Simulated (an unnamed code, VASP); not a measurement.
# One calculation of Nb4HCS8O, two programs

```
CELL_PARAMETERS angstrom
6.70000 0.00000 0.00000
-3.35000 5.80237 0.00000
0.00000 0.00000 15.15000
ATOMIC_POSITIONS crystal
Nb 0.02508 0.98940 0.16066
Nb 0.04481 0.49700 0.15987
Nb 0.55494 0.99015 0.16038
Nb 0.55423 0.51818 0.15943
S 0.37868 0.16916 0.25514
S 0.37748 0.16457 0.06572
S 0.37606 0.66437 0.26442
S 0.37582 0.66517 0.05628
S 0.87903 0.16759 0.26531
S 0.87895 0.16692 0.05631
S 0.87873 0.66291 0.26424
S 0.88042 0.66450 0.05646
C 0.40417 0.18324 0.37795
H 0.55651 0.34946 0.39730
O 0.27448 0.03226 0.42530
```

Alike in both runs: functional PBE; dispersion D3(BJ); k mesh 3 × 3 × 1; occupations fermi-dirac, width 0.05 eV; no spin polarisation.

The unnamed code relaxed the structure, and its values are those at the end. VASP's run is a single point on that final structure, the one shown.

|  | VASP | unnamed code |
| --- | --- | --- |
| version | VASP 6.6.1 | unnamed code |
| potentials or method | VASP PAW PBE potentials, release 64 (Nb_sv, S, C, H, O) | scalar-relativistic, plane waves, PAW |
| plane-wave cutoff (eV) | 520 | 420 |
| valence electrons in the cell | 111 | 111 |

```tsv
	VASP	unnamed code	unnamed code less VASP
rms of the force components (eV/Å)	0.136	0.019	-0.1170
dispersion energy (meV/atom)	-263.7	-263.7	-0.04
```

One of these differences is far larger than is usual between the two programs; its cause wasn't traced.

Caveats: the k mesh is coarse (spacing up to 0.36 Å⁻¹), so the values aren't converged; the standard files for N, O and F lose accuracy on very short bonds; an odd number of electrons without spin polarisation forces a metal; a magnetic or distorted state may lie lower.

Cost of the runs:

|  | unnamed code | VASP |
| --- | --- | --- |
| wall time | 110 s | not given |
| run on | 2 threads | 1 core |
| processor | Arm Neoverse V2 | Intel Xeon 6975P-C (Granite Rapids) |
| launch command | `dft run input.yaml --threads 2 --pin off --max-ram 5120MiB --backend cpu --events-out ev --progress --plain --runs-dir out` | `mpirun -np 1 vasp_std > vasp.out` |

Each run was timed once on a host shared with other jobs, which can slow it. The unnamed code's time covers its whole relaxation, of 16 steps. The unnamed code was a development build.
